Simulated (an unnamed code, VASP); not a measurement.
# Cross-check of SrO between VASP and the unnamed code, part 2 of 2

Aim: how closely do two programs agree when they are given the same cell, functional and k mesh? The cell is taken from a series of runs on this material, whose earlier steps may have relaxed, scaled, displaced or heated it; both programs get it as it stands.

VASP 6.6.1 and the unnamed code.

So far. Step 2 (unnamed code: single point, HSE06): The run ends at a pressure of 1.74 GPa.

## Step 3: VASP: single point, HSE06

Level of this step: HSE06; plane waves and PAW (Sr_sv, O) (VASP).

The same cell, functional, mesh and smearing now go to VASP, with its own data sets.

Lines of VASP's logs that name or quote its potential files are left out.

The run reads the wave functions of an earlier VASP run, which isn't shown here.

Input file INCAR:

```
SYSTEM = SrO
PREC = Accurate
ENCUT = 520
EDIFF = 1E-06
NELM = 100
ISMEAR = -1
SIGMA = 0.02
LREAL = .FALSE.
ALGO = Normal
LHFCALC = .TRUE.
AEXX = 0.25
GGA = PE
HFSCREEN = 0.208
LASPH = .TRUE.
NBANDS = 22
PRECFOCK = Fast
LORBIT = 11
LWAVE = .FALSE.
LCHARG = .FALSE.
KPAR = 8
ISIF = 2
```

Input file POSCAR:

```
SrO
1.0
    3.6221840000      0.0000000000      0.0000000000
    0.0000000000      3.6221840000      0.0000000000
    0.0000000000      0.0000000000      5.1225420000
Sr O
2 2
Direct
    0.0000000000      0.0000000000      0.0000000000
    0.5000000000      0.5000000000      0.5000000000
    0.0000000000      0.0000000000      0.5000000000
    0.5000000000      0.5000000000      0.0000000000
```

Input file KPOINTS:

```
Automatic mesh
0
Gamma
5 5 4
0 0 0
```

PAW data sets: Sr_sv and O (PBE family, release 64).

Launch:

```bash
mpirun -np 8 vasp_std
```

Numbers of over 12 decimals in the logs are rounded to 6 here.

The program printed:

```text
[banner, memory and clock lines left out]
running    8 mpi-ranks, on    1 nodes
 distrk:  each k-point on    1 cores,    8 groups
 distr:  one band on    1 cores,    1 groups

 POSCAR found type information on POSCAR SrO
 POSCAR found :  2 types and       4 ions
|                                                                             |
|           W    W    AA    RRRRR   N    N  II  N    N   GGGG   !!!           |
|           W    W   A  A   R    R  NN   N  II  NN   N  G    G  !!!           |
|           W    W  A    A  R    R  N N  N  II  N N  N  G       !!!           |
|           W WW W  AAAAAA  RRRRR   N  N N  II  N  N N  G  GGG   !            |
|           WW  WW  A    A  R   R   N   NN  II  N   NN  G    G                |
|           W    W  A    A  R    R  N    N  II  N    N   GGGG   !!!           |
|                                                                             |
|     For optimal performance we recommend to set                             |
|       NCORE = 2 up to number-of-cores-per-socket                            |
|     NCORE specifies how many cores store one orbital (NPAR=cpu/NCORE).      |
|     This setting can greatly improve the performance of VASP for DFT.       |
|     The default, NCORE=1 might be grossly inefficient on modern             |
|     multi-core architectures or massively parallel machines. Do your        |
|     Unfortunately you need to use the default for GW and RPA                |
|     calculations (for HF NCORE is supported but not extensively tested      |
|     yet).                                                                   |
|                                                                             |

 LDA part: xc-table for (Slater+PW92), standard interpolation
 found WAVECAR, reading the header
 POSCAR, INCAR and KPOINTS ok, starting setup
 FFT: planning ... GRIDC
 FFT: planning ... GRID_SOFT
 FFT: planning ... GRID
 reading WAVECAR
 the WAVECAR file was read successfully
 initial charge from wavefunction
 entering main loop
       N       E                     dE             d eps       ncg     rms          rms(c)
DAV:   1    -0.283572721102E+02   -0.28357E+02   -0.62514E-01   812   0.734E+00    0.360E+00
DAV:   2    -0.283561432485E+02    0.11289E-02   -0.57175E-02  1000   0.167E+00    0.178E+00
DAV:   3    -0.283537552697E+02    0.23880E-02   -0.12293E-02   882   0.748E-01    0.815E-01
DAV:   4    -0.283531411473E+02    0.61412E-03   -0.12284E-03   948   0.285E-01    0.461E-01
DAV:   5    -0.283528474603E+02    0.29369E-03   -0.58304E-04  1098   0.169E-01    0.276E-01
DAV:   6    -0.283527872458E+02    0.60214E-04   -0.73663E-05  1290   0.727E-02    0.161E-01
DAV:   7    -0.283527650627E+02    0.22183E-04   -0.25256E-05  1228   0.415E-02    0.873E-02
DAV:   8    -0.283527615100E+02    0.35527E-05   -0.96253E-06  1084   0.234E-02    0.497E-02
DAV:   9    -0.283527607968E+02    0.71317E-06   -0.20765E-06   768   0.133E-02
   1 F= -.28352761E+02 E0= -.28352761E+02  d E =-.727695E-12
```

Hardware: 8 MPI ranks of AMD EPYC 9R45 (Zen 5), shared host.

OUTCAR, selected parts (step 3):

```text
ion  position               nearest neighbor table
   1  0.000  0.000  0.000-   4 2.56   4 2.56   4 2.56   4 2.56   3 2.56   3 2.56   2 3.62   2 3.62
                             2 3.62   2 3.62   2 3.62   2 3.62   2 3.62   2 3.62
   2  0.500  0.500  0.500-   3 2.56   3 2.56   3 2.56   3 2.56   4 2.56   4 2.56   1 3.62   1 3.62
                             1 3.62   1 3.62   1 3.62   1 3.62   1 3.62   1 3.62
   3  0.000  0.000  0.500-   2 2.56   2 2.56   2 2.56   2 2.56   1 2.56   1 2.56
   4  0.500  0.500  0.000-   1 2.56   1 2.56   1 2.56   1 2.56   2 2.56   2 2.56

  LATTYP: Found a simple tetragonal cell.
 ALAT       =     3.6221840000
 C/A-ratio  =     1.4142136346

 Subroutine GETGRP returns: Found 16 space group operations
 (whereof 16 operations were pure point group operations)

The static configuration has the point symmetry D_4h.

 Found     18 irreducible k-points:

   k-points           NKPTS =     18   k-points in BZ     NKDIM =    100   number of bands    NBANDS=     22

   dimension x,y,z NGX =    28 NGY =   28 NGZ =   40
   dimension x,y,z NGXF=    56 NGYF=   56 NGZF=   80

   ENCUT  =  520.0 eV  38.22 Ry    6.18 a.u.   6.73  6.73  9.52*2*pi/ulx,y,z

   NELECT =      32.0000    total number of electrons

 k-points in reciprocal lattice and weights: Automatic mesh
   0.00000000  0.00000000  0.00000000       0.010
   0.20000000  0.00000000  0.00000000       0.040
   0.40000000  0.00000000  0.00000000       0.040
   0.20000000  0.20000000  0.00000000       0.040
   0.40000000  0.20000000  0.00000000       0.080
   0.40000000  0.40000000  0.00000000       0.040
   0.00000000  0.00000000  0.25000000       0.020
   0.20000000  0.00000000  0.25000000       0.080
   0.40000000  0.00000000  0.25000000       0.080
[...]
0.40000000  0.20000000  0.50000000       0.080
   0.40000000  0.40000000  0.50000000       0.040

  exchange ACFDT corr.  =         0.00000000  see jH, gK, PRB 81, 115126

 average (electrostatic) potential at core
       1 -32.0631       2 -32.0631       3 -64.3615       4 -64.3615

 E-fermi :   1.1378

 k-point     1 :       0.0000    0.0000    0.0000
  band No.  band energies     occupation
    ...
     12       0.5546      2.00000
     13       0.5546      2.00000
     14       0.6470      2.00000
     15       0.6471      2.00000
     16       0.6471      2.00000
     17       5.3848      0.00000
     18       6.2042      0.00000
     19       8.5485      0.00000
     20       8.5485      0.00000
     21       8.5486      0.00000
    ...

 k-point     2 :       0.2000    0.0000    0.0000
  band No.  band energies     occupation
    ...
     12      -0.0932      2.00000
     13       0.1597      2.00000
     14       0.1861      2.00000
     15       0.2187      2.00000
     16       0.5383      2.00000
     17       6.4609      0.00000
     18       7.2845      0.00000
     19       8.1612      0.00000
     20       8.9248      0.00000
     21       9.4292      0.00000
    ...

 k-point     3 :       0.4000    0.0000    0.0000
  band No.  band energies     occupation
    ...
     12      -0.9879      2.00000
     13      -0.3771      2.00000
     14      -0.3698      2.00000
     15       0.1556      2.00000
     16       0.3024      2.00000
     17       8.1275      0.00000
     18       8.7007      0.00000
     19       8.9944      0.00000
     20       9.0764      0.00000
     21      10.0011      0.00000
    ...

  Total        0.9771845      0.9771845      0.9783445      0.0000000      0.0000000      0.0000000
  in kB       23.2948871     23.2948871     23.3225389      0.0000000      0.0000000      0.0000000
  external PRESSURE =      23.3041044 kB  Pullay stress =       0.0000000 kB

  energy-cutoff  :      520.00
  volume of cell :       67.21
      direct lattice vectors                 reciprocal lattice vectors
     3.622184000  0.000000000  0.000000000     0.276076533  0.000000000  0.000000000
     0.000000000  3.622184000  0.000000000     0.000000000  0.276076533  0.000000000
     0.000000000  0.000000000  5.122542000     0.000000000  0.000000000  0.195215579

 POSITION                                       TOTAL-FORCE (eV/Angst)
 -----------------------------------------------------------------------------------
      0.00000      0.00000      0.00000         0.000000     -0.000000      0.000000
      1.81109      1.81109      2.56127         0.000000     -0.000000      0.000000
      0.00000      0.00000      2.56127         0.000000      0.000000      0.000000
      1.81109      1.81109      0.00000         0.000000     -0.000000      0.000000
 -----------------------------------------------------------------------------------
    total drift:                               -0.000000     -0.000000      0.000000

  FREE ENERGIE OF THE ION-ELECTRON SYSTEM (eV)
  ---------------------------------------------------
  free  energy   TOTEN  =       -28.3527607968 eV

  energy  without entropy=      -28.3527607968  energy(sigma->0) =      -28.35276080

 total charge
# of ion       s       p       d       tot
------------------------------------------
    1        2.014   5.866   0.233   8.113
    2        2.014   5.866   0.233   8.113
    3        1.555   3.460   0.000   5.015
    4        1.555   3.460   0.000   5.015
--------------------------------------------------
tot          7.139  18.652   0.466  26.257

[... 3 further parts left out ...]
```

The run ends at a pressure of 2.33 GPa.

## Step 4: Side by side

Known differences besides the potentials themselves: exact exchange at q = 0 is treated differently, which shows on coarse meshes; VASP keeps PBE cores, the unnamed code makes them for the functional; the cutoff is 600 eV in the unnamed code and 520 eV in VASP; VASP takes a coarser grid for exact exchange (PRECFOCK = Fast). Total energies have different zeros and are not compared.

Compared:

```csv
quantity,unnamed code,VASP,difference
pressure (GPa),1.74,2.33,-0.59
gap on the k mesh (eV),4.792,4.738,+0.054
```

A gap on the mesh is an upper bound, since the band edges may lie between its points.

## Step 5: What came out

| Quantity | Value |
| --- | --- |
| difference in gap on the k mesh (single point, HSE06) | 0.054 eV |
| difference in pressure (single point, HSE06) | -0.59 GPa |

In words: The difference in gap on the k mesh is 0.054 eV (single point, HSE06), within the 0.08 eV picked in this series as the mark of a large difference. How closely two codes agree says nothing of how well the functional describes the real material.

[Lines on the potential files, build, host, timing and source positions are cut from VASP's logs without a mark.]

[Logs are printed without paths, hosts, clocks, repeated set-up lines and the standing remarks that a program may print on its own settings, such as how far it seeks lower states.]

[Hosts, paths, dates, database ids (printed as entryN), source tags and the programs' standing remarks are cut or masked in the printed files.]

[VASP runs that did not converge can be left out without a line of their own.]
